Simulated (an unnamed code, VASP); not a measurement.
# Al: VASP beside the unnamed code, part 3 of 3

One calculation is typed for both programs; each brings its own data sets. How far apart do they land? The cell is taken from a series of runs on this material, whose earlier steps may have relaxed, scaled, displaced or heated it; both programs get it as it stands.

VASP 6.6.1 and the unnamed code.

So far: The structure; VASP: zone-centre phonons, LDA.

## 3. The unnamed code: zone-centre phonons, LDA

Level of this step: the unnamed code beside VASP: Kohn-Sham DFT, plane waves, LDA (unnamed code).

The unnamed code runs on its PAW soft_1 files.

The same cell, functional (in two slightly different forms), mesh and smearing now go to the unnamed code, which takes its cutoff from its data sets.

input.yaml

```yaml
crystal:
  lattice:
    - [1.9439128118, 1.9439128118, 0.0]
    - [-1.9439128118, 1.9439128118, 0.0]
    - [0.0, 0.0, 39.96001232]
  atoms:
    - { symbol: Al, position: [0.0, 0.0, 0.1607424992] }
    - { symbol: Al, position: [0.5, 0.5, 0.212979979] }
    - { symbol: Al, position: [0.0, 0.0, 0.2637636824] }
    - { symbol: Al, position: [0.5, 0.5, 0.3145473859] }
    - { symbol: Al, position: [0.0, 0.0, 0.3667848656] }
  periodic: [true, true, false]
kpoints:
  mp_grid: { grid: [12, 12, 1] }
hamiltonian:
  xc: lda
  pseudopotentials: { kind: paw, paw: { folder: soft_1 }, xc_functional: pbe }
scf:
  occupations: { method: methfessel_paxton, width: 0.2 }
output:
  eigenvalues: true
phonons:
  method: dfpt
  qmesh: [4, 4, 1]
  temperatures: { t_max: 1000, t_step: 50 }
  qpath:
    path: [[0.0, 0.0, 0.0], [0.0, 0.5, 0.0], [0.5, 0.5, 0.0], [0.0, 0.0, 0.0]]
    npoints: 10
```

Started as:

```bash
$ dft run input.yaml --threads 4 --pin off --max-ram 16384MiB --backend cpu --events-out ev --progress --plain --runs-dir out
```

Numbers of over 12 decimals in the logs are rounded to 6 here.

The program printed:

```text
Warning: crystal.symmetry: narrowed to the stabiliser of the run's FFT grids — unitary ops 16 → 8. A phonons.method: dfpt run fills in the rows of the dynamical matrix that it does not solve by its symmetry operations, which is exact only for operations that map its FFT grids onto themselves: filled in by any other, the frequencies could depend on the order in which like atoms are typed, or, by more than the grids' own error, on where the crystal sits among the grids' points. Excluded: 8 operations. The run can therefore solve more perturbations, solve them on more k-points, or both, and cost more. [rest of the remark cut]
Engine: dft, aarch64-unknown-linux-gnu
Pseudopotentials: kind: paw
Pseudopotential: Al, paw, valence charge 3, recommended cutoff 420 eV (normal), soft_1/Al.paw
Functional definition: SPW92
  exchange = slater_x
  correlation = pw_c
Crystal: 5 atoms, lattice volume = 302.002 Å³
Basis set: ecut = 420 eV, 6033 PW (Γ), exchange–correlation on 40×40×540 points (8 copies of the dense FFT grid, shifted against one another)
Bands: 13, of which v1, the nominal top of the filled ones, is band 8 counted from 1 (7 counted from 0)
Symmetry: 16 space group operations
k-points: 28 of 144 (irreducible under 8 space group operations)
Non-local potential: Al, projectors of the file, l = 0: 2, l = 1: 2, l = 2: 1
PAW form: soft (Blöchl's): semilocal exchange-correlation on the pseudo side does not see the compensation charge
PAW frozen core: Al, regenerated for the run's functional, and the local potential with it (the file was generated under x = pbe(κ = 0.804, μ = 0.219515), c = pbe(β = 0.066725))
PAW one-centre angular grid: Al, 110 points (default); XC on 64 Gauss nodes
Initial density: superposition of atomic densities (neutral atoms: chi_scale 0, normalization atom)
Initial wavefunctions: pseudopotential atomic-orbital guess
Functional: x = slater, c = lda
SCF iter   1: F=—  HF=-2564.297651 eV  |F-HF|=—  |Δ(HF+E_count)|=         —  Δρ=1.46e-2  dr2=8.03e0  ethr=3.10e-3  ⟨swp⟩=11.0  Hψ=3920  notcnv=0
preconditioner: auto → LDOS  [metal: Δε(μ)=0.107 eV  Ē_g=7.057 eV  σ=0.200 eV  W_gap=0.41  n_scr=20 (ndim 8)  ℏωp=8.3 eV  f_vac=0.649  D(μ)=1.93/eV (n_scr^D=12)  β→1.0]
SCF iter   2: F=—  HF=-2563.475061 eV  |F-HF|=—  |Δ(HF+E_count)|=   8.23e-1  S|Δr|=    0.00e0  Δρ=8.29e-3  dr2=1.57e0  ethr=3.10e-3  ⟨swp⟩=4.6  Hψ=1084  notcnv=0  defer=16
SCF iter   3: F=—  HF=-2563.340205 eV  |F-HF|=—  |Δ(HF+E_count)|=   1.35e-1  S|Δr|=    0.00e0  Δρ=1.35e-3  dr2=4.30e-2  ethr=3.10e-3  ⟨swp⟩=3.5  Hψ=783  notcnv=0  defer=16
SCF iter   4: F=—  HF=-2563.335015 eV  |F-HF|=—  |Δ(HF+E_count)|=   5.19e-3  S|Δr|=    0.00e0  Δρ=3.40e-4  dr2=4.58e-4  ethr=2.87e-4  ⟨swp⟩=2.5  Hψ=735  notcnv=0  defer=14
SCF iter   5: F=—  HF=-2563.335118 eV  |F-HF|=—  |Δ(HF+E_count)|=   1.03e-4  S|Δr|=    0.00e0  Δρ=8.32e-5  dr2=7.97e-5  ethr=3.05e-6  ⟨swp⟩=3.4  Hψ=765  notcnv=0  defer=14
SCF iter   6: F=—  HF=-2563.335128 eV  |F-HF|=—  |Δ(HF+E_count)|=   1.06e-5  S|Δr|=    0.00e0  Δρ=1.18e-5  dr2=9.95e-7  ethr=5.32e-7  ⟨swp⟩=2.0  Hψ=476  notcnv=0  defer=14
SCF iter   7: F=—  HF=-2563.335119 eV  |F-HF|=—  |Δ(HF+E_count)|=   9.81e-6  S|Δr|=    0.00e0  Δρ=2.90e-6  dr2=3.97e-8  ethr=6.63e-9  ⟨swp⟩=3.4  Hψ=798  notcnv=0  defer=15
SCF iter   8: F=—  HF=-2563.335119 eV  |F-HF|=—  |Δ(HF+E_count)|=   7.77e-8  S|Δr|=    0.00e0  Δρ=5.87e-7  dr2=2.09e-9  ethr=2.65e-10  ⟨swp⟩=3.1  Hψ=687  notcnv=0  defer=15
SCF iter   9: F=—  HF=-2563.335119 eV  |F-HF|=—  |Δ(HF+E_count)|=   2.26e-8  S|Δr|=    0.00e0  Δρ=8.90e-8  dr2=7.12e-11  ethr=1.39e-11  ⟨swp⟩=3.1  Hψ=708  notcnv=0  defer=15
SCF iter  10: F=-2563.335119 eV  HF=-2563.335119 eV  |F-HF|=1.49e-10  |Δ(HF+E_count)|=  8.93e-10  S|Δr|=    0.00e0  Δρ=1.44e-8  dr2=8.02e-13  ethr=1.00e-12  ⟨swp⟩=17.9  Hψ=3572  notcnv=0
SCF 1 converged in 10 iterations: F = -2563.335119 eV  dr2 = 8.02e-13
  greatest PAW one-centre occupation: 0.489 electrons in one spin orbital (limit 2), on the Al atom at site 4 (counted from 0), in its partial waves of l = 0
phonons: the bands overlap, so this run is a metal and interpolates without the dipole-dipole term. If the crystal is really an insulator or semiconductor, its LO-TO splitting is missing
NSCF: frozen V_eff on 28 k-points
NSCF: frozen V_eff on 43 k-points
DFPT response loops at q = (0, 0, 0) (fractional): preconditioner auto → none (partly filled bands, converged f_vac=0.663); β = 0.50; Broyden in place of MSR1
NSCF: frozen V_eff on 288 k-points
DFPT response loops at q = (0, 0.25, 0) (fractional): mixed as the last ones told, above
NSCF: frozen V_eff on 148 k-points
DFPT response loops at q = (0, -0.5, 0) (fractional): mixed as the last ones told, above
NSCF: frozen V_eff on 156 k-points
DFPT response loops at q = (0.25, 0.25, 0) (fractional): mixed as the last ones told, above
NSCF: frozen V_eff on 288 k-points
DFPT response loops at q = (0.25, -0.5, 0) (fractional): mixed as the last ones told, above
NSCF: frozen V_eff on 86 k-points
DFPT response loops at q = (-0.5, -0.5, 0) (fractional): mixed as the last ones told, above
SCF converged after 10 iterations
Stability not checked: this state was not tested for a lower state beside it, because cold or Methfessel-Paxton smearing, or corrected tetrahedra, fill the levels in a way that the test cannot read (fill_not_monotonic; see scf.lower_state_search)
Free energy (F): -2563.335119 eV
Harris-Foulkes:  -2563.335119 eV  (|F-HF|=1.49e-10)
Internal energy: -2563.330056 eV  (E = F + TS)
E sigma→0 (E₀):  -2563.333853 eV
Entropy (-TS):   -0.005062 eV (-1.012 meV/atom)
Fermi energy:    -4.385254 eV
--- Per-component energies (eV) ---
  E_band       = -129.127585
  E_kinetic    = 112.562829
  E_local      = -17637.287304  (includes V_loc(G=0)·N_el)
  E_nonlocal   = 54.474962
  E_hartree    = 8753.402097
  E_xc         = -186.129163
  E_vxc        = -146.243479  (∫ρ·V_xc dr)
  E_paw        = -2226.356435  (= ΣΔE_a)
  E_vpaw       = -19.438795  (= ΣTr[D̂ρ^β])
  E_aug_tail   = -0.000020  (compensation charges beyond the density's cutoff)
  E_ewald      = 8565.724395
  E_core_change = 0.278583  (= ΣΔE_core)
  E_smearing   = -0.005062  (= −TS)
  E_closure    = -0.000000  (closes the sum)
  Σ components = -2563.335119   (vs F -2563.335119, Δ=0.00e0)
--- Band table (eV; the first three rows and the last of 28) ---
  k-point 0: bands = [... 4 lower, -8.8194, -6.9246, -3.9063, -1.7023 (-1.7023°), -0.4112 (-0.4182°), 0.2156, 0.6984, 1.2403, ... 1 higher]
  k-point 1: bands = [... 4 lower, -8.6877, -6.7989, -3.7823, -1.5773 (-1.5774°), -0.3131 (-0.3171°), -0.2085 (-0.2116°), 0.3329, 0.6471, ... 1 higher]
  k-point 2: bands = [... 4 lower, -8.2941, -6.4224, -3.4674, -2.5891, -1.8549, -1.1128 (-1.1129°), -0.4625 (-0.4625°), 0.1368, ... 1 higher]
  k-point 27: bands = [... 4 lower, -5.3131, -5.2527, -4.5958, -4.5958, -4.5900, -4.0473, -3.1986, -2.8642, ... 1 higher]
  ° read free of the cell's end (the report's vacuum.weakly_bound_levels)
--- Phonons (Γ-DFPT): 10 representative perturbations + reference (Σ response iterations 33) ---
  ASR residual: 6.271e-5 → 0.000e0 eV/Å²; symmetrization residual: 5.722e-7 eV/Å²
  The last average, over the group as it would stand without the narrowing to the FFT grids, took up to 1.410e-6 eV/Å² of the zone centre's force constants
  ASR residual per site (eV/Å²): 6.27e-5 2.73e-6 2.85e-5 4.11e-6 6.19e-5
  Γ frequencies (cm⁻¹): 0.00 0.00 0.00 58.25 58.25 106.60 106.60 127.58 152.78 152.78 185.00 191.34 191.34 277.95 328.19
--- Phonons (arbitrary-q DFPT): 6 irreducible q on the 4×4×1 mesh ---
  q = [0.0000, 0.0000, 0.0000] (star 1, of the zone-centre solve; hermiticity 1.91e-7, symmetrization 5.93e-16, taken by the last average 2.35e-7): -0.00 0.00 0.00 58.25 58.25 106.60 106.60 127.58 152.78 152.78 185.00 191.34 191.34 277.95 328.19
  q = [0.0000, 0.2500, 0.0000] (star 4, 10 solved perturbations in 1140 linear systems a pass and spin channel, the states on 144 of 144 k-point pairs; hermiticity 1.05e-7, symmetrization 8.89e-10, taken by the last average 1.88e-7): 73.67 76.99 95.42 117.32 118.74 144.60 157.72 173.86 191.82 212.90 216.47 249.40 254.05 286.99 297.33
  q = [0.0000, -0.5000, 0.0000] (star 2, 10 solved perturbations in 615 linear systems a pass and spin channel, the states on 74 of 144 k-point pairs; hermiticity 1.01e-7, symmetrization 3.67e-10, taken by the last average 1.84e-7): 71.34 74.24 139.95 140.92 149.42 150.90 152.54 164.98 197.72 207.97 302.55 302.97 323.83 326.09 333.01
  q = [0.2500, 0.2500, 0.0000] (star 4, 15 solved perturbations on 78 of 144 k-point pairs; hermiticity 1.18e-7, symmetrization 6.89e-10, taken by the last average 1.37e-7): 122.56 133.81 154.13 163.19 181.14 181.45 209.55 213.03 223.08 253.39 255.51 259.17 261.89 286.63 295.64
  q = [0.2500, -0.5000, 0.0000] (star 4, 10 solved perturbations in 1140 linear systems a pass and spin channel, the states on 144 of 144 k-point pairs; hermiticity 4.79e-8, symmetrization 2.42e-10, taken by the last average 7.89e-8): 152.49 153.44 186.00 189.01 190.35 192.20 211.21 222.19 237.14 240.63 294.84 298.00 318.22 327.23 332.42
  q = [-0.5000, -0.5000, 0.0000] (star 1, 10 solved perturbations in 355 linear systems a pass and spin channel, the states on 43 of 144 k-point pairs; hermiticity 7.44e-8, symmetrization 2.62e-10, taken by the last average 6.35e-8): 153.01 162.66 198.34 208.15 220.50 248.57 248.57 264.21 264.21 272.07 272.07 311.72 311.72 331.98 331.98
  sum rule: each row above includes the acoustic sum rule's correction from the zone centre's row sums; it moved no ω² by more than (0.80 cm⁻¹)²
  mesh force constants: q→R imaginary residual 1.86e-18; ASR residual 6.271e-5 → 0.000e0 eV/Å²; symmetrization residual 8.882e-16 eV/Å²
  interpolated dispersion: 31 rows × 15 modes
  density of states and harmonic sums: on the 24×24×1 q-mesh, interpolated from the force constants of a 4×4×1 supercell (no non-analytic term)
  largest difference from the sums on the solved wave vectors: F 3.87e-2 eV, S 5.44e-5 and C_V 1.57e-5 eV/K
  zero-point energy: 0.192244 eV/cell   skipped modes (ω ≤ 0): 3   left out of the sums: 3.47e-4 of the cell's modes: C_V's classical limit lies that fraction below 3 k_B per atom; for a crystal, a wire or a layer, F and S can be off by more, and a phonons.interpolated_qmesh denser along its periods is the remedy for the sampling
```

The job ended after 5.6 min (4 threads of Arm Neoverse V1, shared host; peak memory 1.4 GiB).

Reading the cycles: dr2 is the Hartree energy of the density residual (eV), the measure of convergence; HF is the Harris–Foulkes estimate of the energy, which meets the free energy F at convergence.

## 4. Differences

Known differences besides the potentials themselves: the unnamed code cuts the interaction across the vacuum, VASP repeats the sheet without a dipole correction; VASP's run holds the zone centre alone; the cutoff is 420 eV in the unnamed code and 500 eV in VASP; VASP's log shows a relativistic correction to its local exchange, the unnamed code's none. Total energies have different zeros and are not compared.

The two programs side by side:

| quantity | unnamed code | VASP | difference |
| --- | --- | --- | --- |
| optical mode 1 to 2 (cm⁻¹) | 58.2 | 58.8 | -0.87 % |
| optical mode 3 to 4 (cm⁻¹) | 106.6 | 106.9 | -0.28 % |
| optical mode 5 (cm⁻¹) | 127.6 | 128.6 | -0.82 % |
| optical mode 6 to 7 (cm⁻¹) | 152.8 | 154.6 | -1.20 % |
| optical mode 8 (cm⁻¹) | 185.0 | 185.9 | -0.47 % |
| optical mode 9 to 10 (cm⁻¹) | 191.3 | 192.3 | -0.48 % |
| optical mode 11 (cm⁻¹) | 277.9 | 278.6 | -0.22 % |
| optical mode 12 (cm⁻¹) | 328.2 | 329.0 | -0.24 % |

Modes are paired by rising frequency, not by their patterns, so a pair may set unlike modes beside each other; they are those without the splitting of longitudinal modes. Where the cell holds vacuum, a pressure given here is an average over it and none of the material.

## 5. Summary of results

* r.m.s. difference of the optical zone-centre modes, each program's sorted by frequency (zone-centre phonons, LDA): 1.0 cm⁻¹
* difference in optical mode 6 to 7 (zone-centre phonons, LDA): -1.2 %

What this shows: The r.m.s. difference of the optical zone-centre modes, each program's sorted by frequency is 1.0 cm⁻¹ (zone-centre phonons, LDA). Among the rows given in per cent, the largest difference of the zone-centre phonons, LDA pair is in optical mode 6 to 7, -1.2 %. How closely two codes agree says nothing of how well the functional describes the real material.

[Lines on the potential files, build, host, timing and source positions are cut from VASP's logs without a mark.]

[Logs are printed without paths, hosts, clocks, repeated set-up lines and the standing remarks that a program may print on its own settings, such as how far it seeks lower states.]

[Hosts, paths, dates, database ids (printed as entryN), source tags and the programs' standing remarks are cut or masked in the printed files.]

[VASP runs that did not converge can be left out without a line of their own.]
